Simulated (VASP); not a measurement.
```xyz
4
Lattice="3.9067 0.0000 0.0000 0.0000 3.9067 0.0000 0.0000 0.0000 25.9016" Properties=species:S:1:pos:R:3 pbc="T T T"
Ca     0.0000     1.9533     8.8167
Ca     1.9533     0.0000    11.5550
Ca     0.0000     1.9533    14.3466
Ca     1.9533     0.0000    17.0848
```

The numbers are results of PBE GGA, VASP's PBE PAW potentials (set 64) (plane waves; VASP), not measurements. Run with PREC = Normal, 400 eV cut-off, 7×7×1 Γ-centred mesh, first-order Methfessel-Paxton smearing of 0.10 eV, potentials Ca_sv.

Task: Estimate the energy per atom (σ→0), band gap (on the k-mesh) with the smallest direct gap where there is one.

Result: 
The band gap (on the k-mesh) comes out as none (metal, semimetal or under 0.01 eV) and the energy per atom (σ→0) is -1.715 eV/atom.

The absolute energy has meaning only against runs of the same code, potentials and settings.

The cell is a thin slab with vacuum, built from Ca (fcc): (100) face.
